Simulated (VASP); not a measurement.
# Ca2Mg3ZnN4 (P3m1) in VASP: single point with HSE06

Aim: the single point of Ca2Mg3ZnN4 with HSE06.

Program: VASP 6.6.1. These are calculated values, not measurements. Logs are shortened: lines on timing, memory, paths and dates and some standing lists are left out, and cuts for length are marked.

## (1) The cell of the first run

Symmetry: P3m1, No. 156, trigonal system. Conventional cell: a = 3.533 Å, b = 3.533 Å, c = 12.175 Å, α = 90.00°, β = 90.00°, γ = 120.00°. Within 2.8 Å of N (site symmetry 3m) lie 4 Mg at 2.12 to 2.30 Å and 3 Ca at 2.62 Å. N (site symmetry 3m) has 3 Zn at 2.12 Å and 1 Mg at 2.24 Å and 3 Ca at 2.57 Å within 2.8 Å. Within 2.8 Å of N (site symmetry 3m) lie 3 Mg at 2.13 Å and 1 Zn at 2.28 Å and 3 Ca at 2.60 Å. N (site symmetry 3m) has 4 Mg at 2.12 to 2.32 Å and 3 Ca at 2.61 Å within 2.8 Å. Within 2.8 Å of Mg (site symmetry 3m) lie 4 N at 2.12 to 2.32 Å and 3 Mg at 2.68 Å. Mg (site symmetry 3m) has 4 N at 2.12 to 2.30 Å and 3 Mg at 2.68 Å within 2.8 Å. Within 2.8 Å of Mg (site symmetry 3m) lie 4 N at 2.13 to 2.24 Å and 3 Zn at 2.63 Å. Ca (site symmetry 3m) has 6 N at 2.57 to 2.62 Å and 3 Zn at 2.96 Å and 3 Mg at 3.00 Å within 3.4 Å.

## (2) Single point, HSE06

File POSCAR:

```
Ca2Mg3ZnN4
1.0
    3.5326200000      0.0000100000      0.0000000000
   -1.7663000000      3.0593400000      0.0000100000
   -0.0000100000      0.0000300000     12.1746000000
N Mg Ca Zn
4 3 2 1
Direct
    0.3320000000      0.6675400000      0.1188000000
    0.6653500000      0.3342000000      0.3819600000
    0.3320100000      0.6675400000      0.6168900000
    0.6653400000      0.3342200000      0.8822100000
    0.6653500000      0.3342200000      0.0724600000
    0.3320100000      0.6675500000      0.9298300000
    0.6653500000      0.3342200000      0.5661000000
    0.9986700000      0.0008800000      0.2535700000
    0.9986800000      0.0008900000      0.7489600000
    0.3320000000      0.6675500000      0.4294500000
```

File INCAR.step1:

```
PREC = Accurate ; ENCUT = 520
EDIFF = 1E-5 ; ISMEAR = 0
SIGMA = 0.01 ; LREAL = False
LASPH = True ; NELM = 60
ALGO = Normal ; ISIF = 2
LWAVE = True ; LCHARG = False
GGA = PE ; NBANDS = 40
LUSENCCL = False
```

File INCAR.step2:

```
PREC = Accurate ; ENCUT = 520
EDIFF = 1E-6 ; ISMEAR = 0
SIGMA = 0.01 ; LREAL = False
LASPH = True ; NELM = 60
ALGO = Normal ; ISIF = 2
LWAVE = False ; LCHARG = False
GGA = PE ; LHFCALC = True
HFSCREEN = 0.2079 ; PRECFOCK = Fast
ISTART = 1 ; NBANDS = 40
LUSENCCL = False
```

File KPOINTS:

```
regular mesh
0
Gamma
  4 4 1
```

Potentials or basis: VASP PAW PBE potentials, release 64 (N, Mg, Ca_sv, Zn).

Run with:

```console
$ cat potpaw_PBE.64/N/POTCAR potpaw_PBE.64/Mg/POTCAR potpaw_PBE.64/Ca_sv/POTCAR potpaw_PBE.64/Zn/POTCAR > POTCAR
$ cp INCAR.step1 INCAR
$ mpirun -np 1 vasp_std > vasp.out
$ cp INCAR.step2 INCAR
$ mpirun -np 1 vasp_std > vasp.out
```

OUTCAR:

```text
PREC = Accurate
   ENCUT = 520
   EDIFF = 1E-6
   ISMEAR = 0
   LREAL = False
   LASPH = True
   NELM = 60
   ISIF = 2
   GGA = PE
   LHFCALC = True
   HFSCREEN = 0.2079
   PRECFOCK = Fast
   ISTART = 1

 ion  position               nearest neighbor table
   1  0.332  0.668  0.119-   5 2.12   5 2.12   5 2.12   6 2.30
   2  0.665  0.334  0.382-  10 2.12  10 2.12  10 2.12   7 2.24
   3  0.332  0.668  0.617-   7 2.13   7 2.13   7 2.13  10 2.28
   4  0.665  0.334  0.882-   6 2.12   6 2.12   6 2.12   5 2.32
   5  0.665  0.334  0.072-   1 2.12   1 2.12   1 2.12   4 2.32   6 2.68   6 2.68   6 2.68   8 3.00
                             8 3.00   8 3.00
   6  0.332  0.668  0.930-   4 2.12   4 2.12   4 2.12   1 2.30   5 2.68   5 2.68   5 2.68   9 3.00
                             9 3.00   9 3.00
   7  0.665  0.334  0.566-   3 2.13   3 2.13   3 2.13   2 2.24  10 2.63  10 2.63  10 2.63   9 3.02
                             9 3.02   9 3.02
   8  0.999  0.001  0.254-  10 2.96  10 2.96  10 2.96   5 3.00   5 3.00   5 3.00
   9  0.999  0.001  0.749-   6 3.00   6 3.00   6 3.00   7 3.02   7 3.02   7 3.02
  10  0.332  0.668  0.429-   2 2.12   2 2.12   2 2.12   3 2.28   7 2.63   7 2.63   7 2.63   8 2.96
                             8 2.96   8 2.96

  LATTYP: Found a hexagonal cell.
 ALAT       =     3.5326200000
 C/A-ratio  =     3.4463372794

  Lattice vectors:

 A1 = (   3.5326200000,   0.0000100000,   0.0000000000)
 A2 = (  -1.7663000000,   3.0593400000,   0.0000100000)
 A3 = (  -0.0000100000,   0.0000300000,  12.1746000000)

Analysis of symmetry for initial positions (statically):
=====================================================================
 Subroutine PRICEL returns:
 Original cell was already a primitive cell.

 Routine SETGRP: Setting up the symmetry group for a
 hexagonal supercell.

 Subroutine GETGRP returns: Found  1 space group operations
 (whereof  1 operations were pure point group operations)
 out of a pool of 24 trial point group operations.

The static configuration has the point symmetry C_1 .

Analysis of symmetry for dynamics (positions and initial velocities):
=====================================================================
 Subroutine PRICEL returns:
 Original cell was already a primitive cell.

 Routine SETGRP: Setting up the symmetry group for a
 hexagonal supercell.

 Subroutine GETGRP returns: Found  1 space group operations
 (whereof  1 operations were pure point group operations)
 out of a pool of 24 trial point group operations.

The dynamic configuration has the point symmetry C_1 .

 Subroutine INISYM returns: Found  1 space group operations
 (whereof  1 operations are pure point group operations),
 and found     1 'primitive' translations

----------------------------------------------------------------------------------------

                                     Primitive cell

  volume of cell :     131.5770

  direct lattice vectors                    reciprocal lattice vectors
     3.532620000  0.000010000  0.000000000     0.283075555  0.163432751 -0.000000170
    -1.766300000  3.059340000  0.000010000    -0.000000925  0.326867352 -0.000000805
    -0.000010000  0.000030000 12.174600000     0.000000000 -0.000000268  0.082138222

  length of vectors
     3.532620000  3.532616159 12.174600000     0.326866997  0.326867352  0.082138222

  position of ions in fractional coordinates (direct lattice)
     0.332000000  0.667540000  0.118800000
     0.665350000  0.334200000  0.381960000
     0.332010000  0.667540000  0.616890000
     0.665340000  0.334220000  0.882210000
     0.665350000  0.334220000  0.072460000
     0.332010000  0.667550000  0.929830000
     0.665350000  0.334220000  0.566100000
     0.998670000  0.000880000  0.253570000
     0.998680000  0.000890000  0.748960000
     0.332000000  0.667550000  0.429450000

  ion indices of the primitive-cell ions
   primitive index   ion index
                 1           1
                 2           2
                 3           3
                 4           4
                 5           5
                 6           6
                 7           7
                 8           8
                 9           9
                10          10

----------------------------------------------------------------------------------------

 KPOINTS: regular mesh

Automatic generation of k-mesh.
 Grid dimensions read from file:
 generate k-points for:    4    4    1

 Generating k-lattice:

  Cartesian coordinates                     Fractional coordinates (reciprocal lattice)
     0.070768889  0.040858188 -0.000000043     0.250000000 -0.000000000 -0.000000000
    -0.000000231  0.081716838 -0.000000201     0.000000000  0.250000000  0.000000000
     0.000000000 -0.000000268  0.082138222     0.000000000  0.000000000  1.000000000

  Length of vectors
     0.081716749  0.081716838  0.082138222

  Shift w.r.t. Gamma in fractional coordinates (k-lattice)
     0.000000000  0.000000000  0.000000000

 Subroutine IBZKPT returns following result:
 ===========================================

 Found     10 irreducible k-points:

 Following reciprocal coordinates:
            Coordinates               Weight
  0.000000  0.000000  0.000000      1.000000
  0.250000  0.000000  0.000000      2.000000
  0.000000  0.250000  0.000000      2.000000
 -0.250000  0.250000  0.000000      2.000000
  0.500000  0.000000  0.000000      1.000000
  0.000000  0.500000  0.000000      1.000000
  0.500000  0.500000  0.000000      1.000000
  0.250000  0.250000  0.000000      2.000000
 -0.250000  0.500000  0.000000      2.000000
  0.500000  0.250000  0.000000      2.000000
   k-points           NKPTS =     10   k-points in BZ     NKDIM =     16   number of bands    NBANDS=     40
   number of dos      NEDOS =    301   number of ions     NIONS =     10
   total plane-waves  NPLWV =  75264
   dimension x,y,z NGX =    28 NGY =   28 NGZ =   96
   dimension x,y,z NGXF=    56 NGYF=   56 NGZF=  192
   ions per type =               4   3   2   1
   NGX,Y,Z   is equivalent  to a cutoff of  13.18, 13.18, 13.11 a.u.
   NGXF,Y,Z  is equivalent  to a cutoff of  26.35, 26.35, 26.22 a.u.
 SYSTEM =  unknown system
   PREC   = accura    normal or accurate (medium, high low for compatibility)
   ISTART =      1    job   : 0-new  1-cont  2-samecut
   ICHARG =      0    charge: 1-file 2-atom 10-const
   ISPIN  =      1    spin polarized calculation?
   LNONCOLLINEAR =      F non collinear calculations
   LSORBIT =      F    spin-orbit coupling
   LASPH  =      T    aspherical Exc in radial PAW
   ENCUT  =  520.0 eV  38.22 Ry    6.18 a.u.   6.57  6.57 22.64*2*pi/ulx,y,z
   NELM   =     60;   NELMIN=  2; NELMDL=  0     # of ELM steps
   EDIFF  = 0.1E-05   stopping-criterion for ELM
   LREAL  =      F    real-space projection
   EDIFFG = 0.1E-04   stopping-criterion for IOM
   NSW    =      0    number of steps for IOM
   IBRION =     -1    ionic relax: 0-MD 1-quasi-New 2-CG
   NFREE  =      0    steps in history (QN), initial steepest desc. (CG)
   ISIF   =      2    stress and relaxation
   ISYM   =      3    0-nonsym 1-usesym 2-fastsym
   POTIM  = 0.5000    time-step for ionic-motion
   TEBEG  =    0.0;   TEEND  =   0.0 temperature during run
   PSTRESS=    0.0 pullay stress
   NELECT =      58.0000    total number of electrons
   NUPDOWN=      -1.0000    fix difference up-down
   EMIN   =  10.00;   EMAX   =-10.00  energy-range for DOS
   EFERMI =   0.00;   METHOD = LEGACY
   ISMEAR =     0;   SIGMA  =   0.01  broadening in eV -4-tet -1-fermi 0-gaus
   EFERMI_NEDOS =   21; number of points for ismear=-14 and -15
   IALGO  =     38    algorithm
   IMIX   =      1    mixing-type and parameters
     AMIX     =   0.40;   BMIX     =  1.00
     AMIX_MAG =   1.60;   BMIX_MAG =  1.00
  volume/ion in A,a.u.               =      13.16        88.79
  Fermi-wavevector in a.u.,A,eV,Ry     =   1.245922  2.354451 21.120613  1.552321
  Thomas-Fermi vector in A             =   2.380122
   LORBIT       =      0    0 simple, 1 ext, 2 COOP (PROOUT), +10 PAW based schemes
   GGA     = PE    functional components
   LHFCALC =     T    Hartree Fock is set to
   PRECFOCK=fast      Normal, Fast or Accurate (Low or Medium for compatibility)
   ENCUT4O =  -1.0   cutoff for four orbital integrals eV
   NKREDX  =     1    reduce k-point grid by
   NKREDY  =     1    reduce k-point grid by
   NKREDZ  =     1    reduce k-point grid by
   AEXX    =    0.2500 exact exchange contribution
   HFSCREEN=    0.2079 screening length (either q_TF or 0.3 A-1)
   HFSCREENC=   0.2079 screening length for correlation (either q_TF or 0.3 A-1)
   ENCUTFOCK=  -1.0 apply spherical cutoff to Coloumb kernel
   IVDW    =     0    specifies the selected vdW correction
   LEPSILON=     F    determine dielectric tensor
   LRPA    =     F    only Hartree local field effects (RPA)
 non-spin polarized calculation
 Gauss-broadening in eV      SIGMA  =   0.01
  energy-cutoff  :      520.00
  volume of cell :      131.58
 maximum number of plane-waves:      3609
 NGX is ok and might be reduce to    28
  NGX = 16; NGY = 16; NGZ = 56

 number of electron      58.0000001 magnetization

 Free energy of the ion-electron system (eV)
  ---------------------------------------------------
  ext. energy  EPLUGINS =         0.00000000
  ---------------------------------------------------
  free energy    TOTEN  =       -57.91531955 eV

  energy without entropy =      -57.91531955  energy(sigma->0) =      -57.91531955

 E-fermi :   2.7053     XC(G=0):  -8.6367

 val. band max:        2.6049839966   @ k =   0.0000   0.0000   0.0000
 cond. band min:       5.1824919281   @ k =   0.0000   0.0000   0.0000
 fundamental gap:      2.5775079315
 Fermi energy:         2.7052801330

 k-point     1 :       0.0000    0.0000    0.0000
  band No.  band energies     occupation
      1     -39.5032      2.00000
      2     -39.4121      2.00000
      3     -19.2427      2.00000
      4     -19.1166      2.00000
      5     -18.9420      2.00000
      6     -18.9420      2.00000
[... 32 lines left out ...]
     39       9.3595      0.00000
     40      10.6675      0.00000

 k-point     2 :       0.2500    0.0000    0.0000
  band No.  band energies     occupation
      1     -39.4826      2.00000
      2     -39.3917      2.00000
      3     -19.1803      2.00000
      4     -19.1489      2.00000
      5     -19.0714      2.00000
      6     -19.0468      2.00000
[... 32 lines left out ...]
     39      10.9227      0.00000
     40      11.2088      0.00000

 k-point     3 :       0.0000    0.2500    0.0000
  band No.  band energies     occupation
      1     -39.4826      2.00000
      2     -39.3917      2.00000
      3     -19.1803      2.00000
      4     -19.1489      2.00000
      5     -19.0714      2.00000
      6     -19.0468      2.00000
[... 32 lines left out ...]
     39      10.9227      0.00000
     40      11.2138      0.00000

 k-point     4 :      -0.2500    0.2500    0.0000
  band No.  band energies     occupation
      1     -39.4826      2.00000
      2     -39.3917      2.00000
      3     -19.1803      2.00000
      4     -19.1489      2.00000
      5     -19.0714      2.00000
      6     -19.0468      2.00000
[... 32 lines left out ...]
     39      10.9228      0.00000
     40      11.2153      0.00000
[... 170 lines left out ...]
     39      11.1624      0.00000
     40      11.2363      0.00000

 k-point     9 :      -0.2500    0.5000    0.0000
  band No.  band energies     occupation
      1     -39.4619      2.00000
      2     -39.3713      2.00000
      3     -19.2794      2.00000
      4     -19.1861      2.00000
      5     -19.1170      2.00000
      6     -19.0944      2.00000
[... 32 lines left out ...]
     39      11.1624      0.00000
     40      11.2363      0.00000

 k-point    10 :       0.5000    0.2500    0.0000
  band No.  band energies     occupation
      1     -39.4619      2.00000
      2     -39.3713      2.00000
      3     -19.2794      2.00000
      4     -19.1861      2.00000
      5     -19.1170      2.00000
      6     -19.0944      2.00000
[... 32 lines left out ...]
     39      11.1624      0.00000
     40      11.2364      0.00000

------------------------ aborting loop because EDIFF is reached ----------------------------------------

  FORCE on cell =-STRESS in cart. coord.  units (eV):
  Direction    XX          YY          ZZ          XY          YZ          ZX
  --------------------------------------------------------------------------------------
  -------------------------------------------------------------------------------------
  Total       -2.1756918     -2.1778176     -2.3796682     -0.0011709     -0.0003801      0.0002536
  in kB      -26.4928011    -26.5186865    -28.9765651     -0.0142574     -0.0046282      0.0030882
  external PRESSURE =     -27.3293509 kB  Pullay stress =       0.0000000 kB

 VOLUME and BASIS-vectors are now :
 -----------------------------------------------------------------------------
  energy-cutoff  :      520.00
  volume of cell :      131.58
      direct lattice vectors                 reciprocal lattice vectors
     3.532620000  0.000010000  0.000000000     0.283075555  0.163432751 -0.000000170
    -1.766300000  3.059340000  0.000010000    -0.000000925  0.326867352 -0.000000805
    -0.000010000  0.000030000 12.174600000     0.000000000 -0.000000268  0.082138222

 POSITION                                       TOTAL-FORCE (eV/Angst)
 -----------------------------------------------------------------------------------
     -0.00625      2.04224      1.44635         0.000226      0.000274     -0.117046
      1.76013      1.02245      4.65021        -0.000493      0.000326      0.133697
     -0.00622      2.04225      7.51040        -0.000076      0.000274     -0.203841
      1.76005      1.02253     10.74056         0.000194     -0.000066      0.150516
      1.76010      1.02250      0.88217        -0.000299     -0.000282     -0.064605
     -0.00624      2.04229     11.32031        -0.000126      0.000081      0.047886
      1.76009      1.02252      6.89204        -0.000079     -0.000289      0.015542
      3.52636      0.00271      3.08711         0.000148     -0.000044     -0.046943
      3.52638      0.00276      9.11829         0.000050     -0.000078      0.000669
     -0.00627      2.04228      5.22839         0.000457     -0.000196      0.084125
 -----------------------------------------------------------------------------------
    total drift:                                0.000118     -0.000066      0.000118

  FREE ENERGIE OF THE ION-ELECTRON SYSTEM (eV)
  ---------------------------------------------------
  free  energy   TOTEN  =       -57.9153195470 eV

  energy  without entropy=      -57.9153195470  energy(sigma->0) =      -57.91531955
```

It took 14 min on 1 × NVIDIA H100 80GB with 1 thread of AMD EPYC 7R13 (Zen 3), shared host; peak memory 1.4 GiB.

What came out:

```yaml
Free_energy: -57.9153 eV
Pressure: -2.7 GPa
Largest_force: 0.204 eV/Å
Band_gap_on_the_k_mesh: 2.58 eV, direct
```

Forces on the atoms (eV/Å):
```
N    0.000  0.000 -0.117
N    0.000  0.000  0.134
N    0.000  0.000 -0.204
N    0.000  0.000  0.151
Mg   0.000  0.000 -0.065
Mg   0.000  0.000  0.048
Mg   0.000  0.000  0.016
Ca   0.000  0.000 -0.047
Ca   0.000  0.000  0.001
Zn   0.000  0.000  0.084
```

Stress tensor (GPa, compression positive):
```
-2.65  0.00  0.00
 0.00 -2.65  0.00
 0.00  0.00 -2.90
```

Caveat: the k points lie up to 0.52 Å⁻¹ apart; the PAW data sets were made with another functional, which shifts forces and pressure a little.
